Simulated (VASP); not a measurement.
Set up this calculation in VASP 6.6.1, as the native input.

| Property | Result |
| --- | --- |
| Task | single point |
| Functional | PBE |
| Dispersion | D3(BJ) |
| Potentials or basis | VASP PAW PBE potentials, release 64 (Si, Te) |
| Cutoff | 520 eV |
| k mesh | 6 × 6 × 1 |
| Occupations | gaussian, width 0.1 eV |
| Spin | no spin polarisation |
| Dipole correction | yes |
| Further INCAR settings | ALGO = Fast; EDIFF = 1e-07; NBANDS = 15 |

The structure of SiTe2 lies in POSCAR:

```
SiTe2
1.0
    3.4157025600      0.0000000000      0.0000000000
   -1.7078512800      2.9580851887      0.0000000000
    0.0000000000      0.0000000000     32.0000000000
Si Te
1 2
Direct
    0.0000000000      0.0000000000      0.5000000000
    0.3333333333      0.6666666667      0.5452666548
    0.6666666667      0.3333333333      0.4547333452
```

The cell was built by a generator and needn't be a form met in nature.

The input as run:

INCAR

```
SYSTEM = SiTe2
PREC     = Accurate       ! precision mode
ENCUT    = 520            ! plane-wave cutoff, eV
EDIFF    = 1E-7           ! SCF threshold, eV
ISMEAR   = 0              ! smearing method
SIGMA    = 0.1            ! smearing width, eV
LREAL    = .False.        ! projectors in reciprocal space
LASPH    = .True.         ! aspherical terms in the spheres
NELM     = 100            ! most SCF steps
ALGO     = Fast           ! electronic algorithm
ISIF     = 2              ! what is computed and relaxed
LWAVE    = .False.        ! write WAVECAR
LCHARG   = .False.        ! write CHGCAR
LDIPOL   = .True.       
IDIPOL   = 3            
DIPOL    = 0.5 0.5 0.500
GGA      = PE             ! functional
IVDW     = 12             ! dispersion correction
NBANDS   = 15             ! bands
```

KPOINTS

```
regular mesh
0
Gamma
  6 6 1
  0 0 0
```

Potentials or basis: VASP PAW PBE potentials, release 64 (Si, Te).

Launch:

```bash
$ cat potpaw_PBE.64/Si/POTCAR potpaw_PBE.64/Te/POTCAR > POTCAR
$ mpirun -np 1 vasp_std > vasp.out
```

It gave:

The largest force is 4.219 eV/Å. The band gap on the k mesh is none (metal or under the smearing width) and the dispersion energy per atom is -0.394 eV.

It took 58 s on 1 thread of Intel(R) Xeon(R) Platinum 8559C (Emerald Rapids), with other jobs on the host, peak memory 0.45 GiB.
